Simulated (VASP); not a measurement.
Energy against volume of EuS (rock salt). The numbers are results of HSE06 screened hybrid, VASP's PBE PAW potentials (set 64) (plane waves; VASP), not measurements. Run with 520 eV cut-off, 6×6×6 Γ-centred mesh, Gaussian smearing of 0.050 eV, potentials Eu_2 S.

The 4f electrons are frozen in the core of the lanthanide potential, so 4f levels, which can set the real gap, and their magnetism are missing.

```
V (Å³/atom)  E (eV/atom)
-----------  -----------
23.078          -6.04182
23.839          -6.06076
24.600          -6.06862
25.361          -6.06711
```

Question: Fit these four points and predict the energy of the run at 26.121 Å³/atom.

Answer: A cubic in V^(−2/3), the third-order Birch-Murnaghan form, passes through the four points with V0 = 24.84 Å³/atom and B0 = 61 GPa, and gives -6.0577 eV/atom there. The run gave -6.0576 eV/atom, +0.1 meV/atom from the fit; all five points give B0 = 61 GPa.

The compound is EuS in the rock salt structure. It was relaxed first, which changed the volume by -7 %. The cell's shape comes from a PBE relaxation.
